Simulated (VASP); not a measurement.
VASP runs on AgI (space group P6_3mc) share one base input (PBEsol GGA, plane waves, VASP's PBE PAW potentials (set 64)) and change the settings named in each case.

### KPOINTS
```
Automatic
0
gamma
  6 6 3
```

**INCAR**
```
! general
SYSTEM =AgI
PREC   =Accurate
ENCUT  =300
LREAL  =.FALSE.
LASPH  =.TRUE.

! electronic loop
EDIFF  =1E-6
NELM   =100
ALGO   =Normal
LMAXMIX=4

! smearing
ISMEAR =0
SIGMA  =0.01

! functional
GGA    =PS

! ions
ISIF   =2

! output
LWAVE  =.FALSE.
LCHARG =.FALSE.
```

**POSCAR**
```
AgI
1
    4.5812280000     0.0000000000     0.0000000000
   -2.2906140000     3.9674590000     0.0000000000
    0.0000000000     0.0000000000     7.4273650000
Ag I
2 2
Direct
  0.3333330000   0.6666670000   0.0009800000
  0.6666670000   0.3333330000   0.5009800000
  0.3333330000   0.6666670000   0.3789200000
  0.6666670000   0.3333330000   0.8789200000
```

POTCAR, in this order: Ag I (PBE.64 set). Program: vasp_std.

```tsv
change	E(σ→0) (eV/atom)	pressure (GPa)	−TS (eV)
base run	-2.7301	-0.32	0.0000
EDIFF = 1E-09, ENCUT = 420, KPOINTS 9×9×5 Γ-centred mesh	-2.7271	-0.28	0.0000
EDIFF = 1E-03, ENCUT = 210, ISMEAR = 1, SIGMA = 0.272, KPOINTS 4×4×4 Γ-centred mesh	-2.6969	-8.42	0.0038
KPOINTS 4×4×4 Γ-centred mesh shifted by (0.5, 0.5, 0.5)	-2.7324	-0.35	0.0000
ENCUT = 150, GGA removed, KPOINTS 2×2×2 Γ-centred mesh shifted by (0.5, 0.5, 0.5), POTCAR Ag I (LDA.64 set)	-2.0234	-94.46	0.0000
ENCUT = 180, ISMEAR = -1, SIGMA = 0.2, KPOINTS 6×6×6 Γ-centred mesh	-2.5477	-30.84	-0.0044
ENCUT = 150, GGA removed, KPOINTS 8×8×8 Γ-centred mesh, POTCAR Ag I (LDA.64 set)	-1.9775	-94.11	0.0000
AEXX = 0.2, AGGAC = 0.81, AGGAX = 0.72, ALDAC = 0.19, GGA = B3, HFRCUT = -1, ISYM = 3, LHFCALC = .TRUE., PRECFOCK = Fast, KPOINTS 2×2×2 Γ-centred mesh	-2.4989	4.85	0.0000
AEXX = 0.25, GGA = PE, HFSCREEN = 0.2, ISYM = 3, LHFCALC = .TRUE., PRECFOCK = Fast, KPOINTS 2×2×2 Γ-centred mesh	-2.7315	3.27	0.0000
```
 Energies of different potentials or functionals have different zeros.  Unless said otherwise, spin-orbit coupling is left out, though it shifts the bands of the heavy elements here. At 300 eV the pressure can carry a small Pulay error. At 150 to 210 eV the large negative pressures come mostly from the too small basis (Pulay stress), not from the crystal or the functional, and the energies are unconverged too. The hybrids' rows also change the mesh to a coarse 2×2×2, so their shifts aren't due to the functional alone.

Left out are runs that ran out of time, are held back, or changed the cell or the kind of run, fixed moments of cells without a moment, rows past the twelfth, gaps on odd meshes, pressures of charged cells and columns that move by less than the noise.

The structure comes from a computed database's AgI entry; how it stands against other phases isn't given here. The cell was not relaxed at this level, its lattice was scaled by up to 2.5 %.
